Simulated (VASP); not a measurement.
Consider the following.

```xyz
1
Lattice="0.0000 1.8631 1.8631 1.8631 0.0000 1.8631 1.8631 1.8631 0.0000" Properties=species:S:1:pos:R:3 pbc="T T T"
Pd     1.8631     1.8631     0.0000
```

These are PBE GGA, VASP's PBE PAW potentials (set 64) (plane waves; VASP) values and carry that method's errors. Run with 500 eV cut-off, 17×17×17 Γ-centred mesh, first-order Methfessel-Paxton smearing of 0.10 eV, potentials Pd.

**Question.** The ions, cell shape and volume at an external pressure of 45.0 GPa are relaxed. What does this cell relax into?

**Answer.** 
```xyz
1
Lattice="0.0000 1.8624 1.8624 1.8624 0.0000 1.8624 1.8624 1.8624 0.0000" Properties=species:S:1:pos:R:3 pbc="T T T"
Pd     0.0000     0.0000     0.0000
```
Space group Fm-3m (225), at a tolerance of 0.03 Å.

**Question.** How do energy and volume change from the first to the last step?

**Answer.** The energy (σ→0) changes by +4.2 meV/atom and the volume by -0.1 %, in 3 ionic steps.

The compound is Pd in the fcc structure. This run relaxes it under an external pressure of 45 GPa. Symmetry was kept, so distortions that lower it aren't found.
